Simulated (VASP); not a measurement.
A run of VASP 6.6.1 is set up as follows.

File INCAR:

```
SYSTEM = GePd
ALGO = Normal ; EDIFF = 1E-6
EDIFFG = -0.01 ; ENCUT = 520
GGA = PE ; IBRION = 2
ISIF = 3 ; ISMEAR = 0
KPAR = 4 ; LASPH = .TRUE.
LCHARG = .FALSE. ; LREAL = .FALSE.
LWAVE = .FALSE. ; NELM = 120
NSW = 90 ; PREC = Accurate
SIGMA = 0.1
```

The input KPOINTS:

```
k-points
0
G
  10 10 6
  0 0 0
```

The input POSCAR:

```
GePd
1.0
    3.7138188500      0.0000000000      0.0000000000
   -1.8569094300      3.2162614700      0.0000000000
    0.0000000000      0.0000000000      5.7950000000
Ge Pd
2 2
Direct
    0.3333333300      0.6666666700      0.2500000000
    0.6666666700      0.3333333300      0.7500000000
    0.0000000000      0.0000000000      0.5000000000
    0.0000000000      0.0000000000      0.0000000000
```

Potentials or basis: VASP PAW PBE potentials, release 64 (Ge_d, Pd).

Command:

```sh
$ cat potpaw_PBE.64/Ge_d/POTCAR potpaw_PBE.64/Pd/POTCAR > POTCAR
$ mpirun -np 4 vasp_std > vasp.out
```

Q: Predict the relaxed cell.

A: a = 3.716 Å, b = 3.716 Å, c = 5.799 Å, α = 90.00°, β = 90.00°, γ = 120.00°.

Q: Estimate the relaxed volume.

A: 17.34 Å³/atom.

Q: What does it give for the space group after relaxing (to 0.05 Å)?

A: P6_3/mmc (No. 194).

Q: What does it give for the band gap on the k mesh?

A: None (metal or under the smearing width).

Final structure:
```yaml
crystal:
  lattice:
    - [3.71639, 0.00000, 0.00000]
    - [-1.85819, 3.21849, 0.00000]
    - [0.00000, 0.00000, 5.79878]
  atoms:
    - { symbol: Ge, position: [0.33333, 0.66667, 0.25000] }
    - { symbol: Ge, position: [0.66667, 0.33333, 0.75000] }
    - { symbol: Pd, position: [0.00000, 0.00000, 0.50000] }
    - { symbol: Pd, position: [0.00000, 0.00000, 0.00000] }
```

Run time: the PBE cell relaxation behind this (4 atoms in its input) needed 89 s of wall time on 4 MPI ranks of Intel Xeon Platinum 8259CL (Skylake/Cascade Lake). The host was shared, so the time is rough.
